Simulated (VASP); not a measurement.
Calculation: LDA (Ceperley-Alder, Perdew-Zunger), VASP's LDA PAW potentials (set 64) (plane waves; VASP).

The input files of a VASP run:

POSCAR:
```
FePt
1
    2.5858561046     0.0000000000    -0.0000000000
    0.0000000000     2.5858561046     0.0000000000
    0.0000000000     0.0000000000     3.5286551492
Fe Pt
1 1
Direct
  0.0000000000   0.0000000000   0.0000000000
  0.5000000000   0.5000000000   0.5000000000
```

INCAR:
```
LASPH = T   # aspherical one-centre terms
SIGMA = 0.1
ISPIN = 2   # spin-polarised
EDIFF = 1E-6   # SCF stop (eV)
PREC = Accurate
ISMEAR = 1
IBRION = 2   # conjugate gradients
LMAXMIX = 6   # l cut-off of mixed one-centre charges
EDIFFG = -0.02   # ionic stop
SYSTEM = FePt
NSW = 40
ALGO = Normal
PSTRESS = 450   # kbar
MAGMOM = 2.7 0.3
ENCUT = 500   # plane-wave cut-off (eV)
LCHARG = F
LWAVE = F
ISIF = 3   # ions, shape and volume
NELM = 100   # most electronic steps
LORBIT = 10
LREAL = F
```

KPOINTS:
```
kpoints
0
G
14 14 10
```

POTCAR, in this order: Fe Pt (LDA.64 set). Program: vasp_std.

Energy and stress use the plane-wave basis of the starting cell. Unless said otherwise, spin-orbit coupling is left out, though it shifts the bands of the heavy elements here.

Question: Predict the energy per atom (σ→0), cell moment, volume per atom, band gap (on the k-mesh).

Answer: 
| Property | Value |
|---|---|
| energy per atom (σ→0) | -8214 meV/atom |
| cell moment | -0.02 μB |
| band gap (on the k-mesh) | none (metal, semimetal or under 0.01 eV) |
| volume per atom | 11.00 Å³/atom |

**OSZICAR**
```
...
       N       E                     dE             d eps       ncg     rms          rms(c)
DAV:   1    -0.164298088719E+02    0.18798E-02   -0.19612E-02 14528   0.117E+00    0.145E-01
DAV:   2    -0.164299492492E+02   -0.14038E-03   -0.13676E-03 19159   0.101E+00    0.249E-01
DAV:   3    -0.164294805172E+02    0.46873E-03   -0.92578E-04 16472   0.883E-01    0.537E-02
DAV:   4    -0.164294288637E+02    0.51653E-04   -0.66215E-05 19547   0.149E-01    0.199E-02
DAV:   5    -0.164294269902E+02    0.18735E-05   -0.52233E-06 16465   0.239E-02    0.113E-02
DAV:   6    -0.164294274122E+02   -0.42202E-06   -0.68698E-07  7350   0.177E-02
   6 F= -.10249172E+02 E0= -.10248650E+02  d E =-.816840E-04  mag=    -0.0195
```

The compound is FePt in the L1_0 structure. This run relaxes it under an external pressure of 45 GPa. It starts ferromagnetic but ends non-magnetic, and the values are those of that state. No other magnetic state was compared at this pressure, and antiferromagnetic order doesn't fit in this cell with one Fe atom, so this needn't be the ground state. Symmetry was kept, so distortions that lower it aren't found.
